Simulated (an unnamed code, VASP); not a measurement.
# RbVS3 in two plane-wave programs, part 2 of 2

One calculation is typed for both programs; each brings its own data sets. How far apart do they land? The cell is generated by rule, not measured, and may not be a known phase. The cell is taken from a series of runs on this material, whose earlier steps may have relaxed, scaled, displaced or heated it; both programs get it as it stands.

VASP 6.6.1 and the unnamed code.

So far: The structure; VASP: relaxation of cell and atoms, PBE.

The structure was built from a prototype and need not be the compound's stable phase.

## Step 3: unnamed code: relaxation of cell and atoms, PBE

Level of this step: the unnamed code beside VASP: Kohn-Sham DFT, plane waves, PBE (unnamed code).

The unnamed code runs on its default PAW (the set named soft_2) files.

The same cell, functional, mesh and smearing now go to the unnamed code, which takes its cutoff from its data sets.

input.yaml reads:

```yaml
crystal:
  lattice:
    - [4.7817, 0.0, 0.0]
    - [0.0, 4.7817, 0.0]
    - [0.0, 0.0, 4.7817]
  atoms:
    - { symbol: Rb, position: [0.0, 0.0, 0.0] }
    - { symbol: V, position: [0.5, 0.5, 0.5] }
    - { symbol: S, position: [0.5, 0.5, 0.0] }
    - { symbol: S, position: [0.5, 0.0, 0.5] }
    - { symbol: S, position: [0.0, 0.5, 0.5] }
kpoints:
  mp_grid: { grid: [4, 4, 4] }
hamiltonian:
  xc: pbe
scf:
  occupations: { method: fermi_dirac, width: 0.02 }
relax:
  f_tol: 0.01
  max_steps: 80
  cell: {}
```

Command:

```sh
dft run input.yaml --threads 4 --pin off --max-ram 9216MiB --backend cpu --events-out ev --progress --plain --runs-dir out
```

Numbers of over 12 decimals in the logs are rounded to 6 here.

Output:

```text
Engine: dft, aarch64-unknown-linux-gnu
Pseudopotentials: kind: paw
Pseudopotential: Rb, paw, valence charge 9, recommended cutoff 420 eV (normal), Rb.paw
Pseudopotential: V, paw, valence charge 13, recommended cutoff 420 eV (normal), V.paw
Pseudopotential: S, paw, valence charge 6, recommended cutoff 420 eV (normal), S.paw
Functional definition: PBE
  parameter kappa = 0.804
  parameter beta = 0.066725
  exchange = pbe_x(kappa = kappa, mu = beta*pi^2/3)
  correlation = pbe_c(beta = beta)
Crystal: 5 atoms, lattice volume = 109.332 Å³
Basis set: ecut = 420 eV, 2103 PW (Γ), exchange–correlation on 64×64×64 points (8 copies of the dense FFT grid, shifted against one another)
Bands: 25, of which v1, the nominal top of the filled ones, is band 20 counted from 1 (19 counted from 0)
Symmetry: 48 space group operations
Space group: Pm-3m (ITA 221), of the structure as read, at distance tolerance 4.8e-5 Å
k-points: 10 of 64
Non-local potential: Rb, projectors of the file, l = 0: 3, l = 1: 2, l = 2: 2
Non-local potential: V, projectors of the file, l = 0: 3, l = 1: 2, l = 2: 3, l = 3: 1
Non-local potential: S, projectors of the file, l = 0: 2, l = 1: 2, l = 2: 2
PAW form: soft (Blöchl's): semilocal exchange-correlation on the pseudo side does not see the compensation charge
PAW one-centre angular grid: Rb, 110 points (default); XC on 64 Gauss nodes
PAW one-centre angular grid: V, 590 points (default); XC on 64 Gauss nodes
PAW one-centre angular grid: S, 110 points (default); XC on 64 Gauss nodes
Initial density: superposition of atomic densities (neutral atoms: chi_scale 0, normalization atom), corrected by the library's trained network
Initial wavefunctions: pseudopotential atomic-orbital guess
Functional: x = pbe(κ = 0.804, μ = 0.219515), c = pbe(β = 0.066725)
SCF iter   1: F=—  HF=-8889.461739 eV  |F-HF|=—  |Δ(HF+E_count)|=         —  Δρ=1.27e-3  dr2=2.14e-3  ethr=1.77e-3  ⟨swp⟩=7.2  Hψ=1149  notcnv=0
preconditioner: auto → Resta (q_TF=auto, 2.307 Å⁻¹)  ε∞=8.7  [insulator: Δε(μ)=0.386 eV  Ē_g=7.015 eV  σ=0.020 eV  W_gap=1.00  n_scr=26 (ndim 8)  ℏωp=19.5 eV  f_vac=0.000  D(μ)=0.00/eV (n_scr^D=0)  ε∞_Penn≈8.7]
SCF iter   2: F=—  HF=-8889.462792 eV  |F-HF|=—  |Δ(HF+E_count)|=   1.05e-3  Δρ=7.80e-4  dr2=1.29e-3  ethr=5.35e-6  ⟨swp⟩=2.2  Hψ=510  notcnv=0  defer=2
SCF iter   3: F=—  HF=-8889.462670 eV  |F-HF|=—  |Δ(HF+E_count)|=   1.22e-4  Δρ=2.16e-4  dr2=9.39e-5  ethr=3.24e-6  ⟨swp⟩=2.4  Hψ=405  notcnv=0  defer=2
SCF iter   4: F=—  HF=-8889.462807 eV  |F-HF|=—  |Δ(HF+E_count)|=   1.37e-4  Δρ=7.58e-5  dr2=1.14e-5  ethr=2.35e-7  ⟨swp⟩=2.0  Hψ=346  notcnv=0  defer=2
SCF iter   5: F=—  HF=-8889.462806 eV  |F-HF|=—  |Δ(HF+E_count)|=   5.33e-7  Δρ=2.94e-5  dr2=1.66e-6  ethr=2.84e-8  ⟨swp⟩=2.1  Hψ=369  notcnv=0  defer=2
SCF iter   6: F=-8889.462807 eV  HF=-8889.462807 eV  |F-HF|=7.97e-8  |Δ(HF+E_count)|=   2.93e-7  Δρ=7.82e-6  dr2=9.06e-8  ethr=2.50e-10  ⟨swp⟩=3.4  Hψ=1093  notcnv=0
SCF 1 converged in 6 iterations: F = -8889.462807 eV  dr2 = 9.06e-8
  greatest PAW one-centre occupation: 1.000 electrons in one spin orbital (limit 2), on the V atom at site 1 (counted from 0), in its partial waves of l = 0
relax step   1: F+E_penalty+E_count = -8889.46280661 eV  Δ(F+E_penalty+E_count) = +0.000e0 eV  max|allowed force component| = 1.278e-29 eV/Å  Δτ_max = 0.0000 Å  P = -2.667 GPa  Ω = 109.332 Å³  (6 SCF iters, dr2 threshold 1.00e-7 eV, accepted)
[...]
relax step   2: F+E_penalty+E_count = -8889.50030698 eV  Δ(F+E_penalty+E_count) = -3.750e-2 eV  max|allowed force component| = 1.060e-29 eV/Å  Δτ_max = 0.0000 Å  P = -0.535 GPa  Ω = 105.682 Å³  energy of the carried Pulay correction = +2.595e-4 eV  (6 SCF iters, dr2 threshold 5.00e-7 eV, accepted)
[...]
relax step   3: F+E_penalty+E_count = -8889.50173368 eV  Δ(F+E_penalty+E_count) = -1.427e-3 eV  max|allowed force component| = 1.035e-29 eV/Å  Δτ_max = 0.0000 Å  P = +0.041 GPa  Ω = 104.804 Å³  energy of the carried Pulay correction = +3.231e-4 eV  (6 SCF iters, dr2 threshold 5.00e-7 eV, accepted)
[...]
relax step   4: F+E_penalty+E_count = -8889.50144464 eV  Δ(F+E_penalty+E_count) = +2.890e-4 eV  max|allowed force component| = 1.728e-29 eV/Å  Δτ_max = 0.0000 Å  P = +0.041 GPa  Ω = 104.804 Å³  stress off target by 4.11e-2 GPa  SCF on the basis re-selected at this cell (its energy is not comparable with the rows above)  (6 SCF iters)
basis re-selected at this cell: Δ(F+E_penalty+E_count) = +2.890e-4 eV, ΔP = +0.000 GPa vs the last step (what re-selecting the basis moved, of the pressure what is left beyond the Pulay correction that the steps carried, after the strain that the cell walked since its last selection, with what the two solves' SCF thresholds leave and, on support functions, any second-order correction that the steps lacked; it is no m [...]
SCF converged after 6 iterations
Free energy (F): -8889.501445 eV
Harris-Foulkes:  -8889.501445 eV  (|F-HF|=0.00e0)
Internal energy: -8889.501442 eV  (E = F + TS)
E sigma→0 (E₀):  -8889.501443 eV
Entropy (-TS):   -0.000003 eV (-0.001 meV/atom)
Fermi energy:    7.315542 eV
--- Per-component energies (eV) ---
  E_band       = -304.670207
  E_kinetic    = 848.907566
  E_local      = -2406.992121  (includes V_loc(G=0)·N_el)
  E_nonlocal   = 210.157723
  E_hartree    = 927.256303
  E_xc         = -552.729823
  E_vxc        = -565.089001  (∫ρ·V_xc dr)
  E_paw        = -5529.483562  (= ΣΔE_a)
  E_vpaw       = -246.167225  (= ΣTr[D̂ρ^β])
  E_aug_tail   = 0.000261  (compensation charges beyond the density's cutoff)
  E_ewald      = -2386.617788
  E_smearing   = -0.000003  (= −TS)
  E_closure    = 0.000000  (closes the sum)
  Σ components = -8889.501445   (vs F -8889.501445, Δ=0.00e0)
--- Forces (eV/Å), atoms counted from 1 ---
  atom   1  Rb    -0.00000000    -0.00000000    -0.00000000
  atom   2  V      0.00000000    -0.00000000    -0.00000000
  atom   3  S     -0.00000000    -0.00000000     0.00000000
  atom   4  S      0.00000000    -0.00000000    -0.00000000
  atom   5  S      0.00000000    -0.00000000     0.00000000
  max |Σ_I F_I| component: 1.88e-29 eV/Å
--- Stress (GPa, compression-positive) ---
        0.041079      -0.000000      -0.000000
       -0.000000       0.041079       0.000000
       -0.000000       0.000000       0.041079
  P = ⅓ Tr σ = 0.0411 GPa (0.411 kbar)
--- Relaxed structure (3 steps of the walk, 3 accepted, 1 SCFs on fresh bases) ---
  F+E_penalty+E_count = -8889.50144464 eV   max|allowed force component| = 1.728e-29 eV/Å   (the final SCF, on the basis selected at the relaxed cell)
  cell:  # Å, volume = 104.8045 Å³
    - [4.714764, 0, 0]
    - [0, 4.714764, 0.0]
    - [0, 0.0, 4.714764]
  atoms:
    - { symbol: Rb, position: [0, 0, 0] }
    - { symbol: V, position: [0.5, 0.5, 0.5] }
    - { symbol: S, position: [0.5, 0.5, 0] }
    - { symbol: S, position: [0.5, 0, 0.5] }
    - { symbol: S, position: [0, 0.5, 0.5] }
```

Wall time 2.8 s (4 threads of Arm Neoverse V1, shared host); peak memory 0.4 GiB.

## Step 4: Side by side

Known differences besides the potentials themselves: the cutoff is 420 eV in the unnamed code and 600 eV in VASP; the unnamed code adds a Pulay correction to the stress that steers its cell, VASP none. Total energies have different zeros and are not compared.

Compared:

```csv
quantity,unnamed code,VASP,difference
volume (Å³),104.80,104.94,-0.13 %
"edge a after relaxation, in the typed setting (Å)",4.715,4.717,-0.04 %
```

## Step 5: Results

| Quantity | Value |
| --- | --- |
| difference in volume (relaxation of cell and atoms, PBE) | -0.13 % |

What this shows: The difference in volume is -0.13 % (relaxation of cell and atoms, PBE), within the 1.2 % picked in this series as the mark of a large difference, as far as the stopping tolerances let one tell. How closely two codes agree says nothing of how well the functional describes the real material.

[Lines on the potential files, build, host, timing and source positions are cut from VASP's logs without a mark.]

[Logs are printed without paths, hosts, clocks, repeated set-up lines and the standing remarks that a program may print on its own settings, such as how far it seeks lower states.]

[Hosts, paths, dates, database ids (printed as entryN), source tags and the programs' standing remarks are cut or masked in the printed files.]

[VASP runs that did not converge can be left out without a line of their own.]
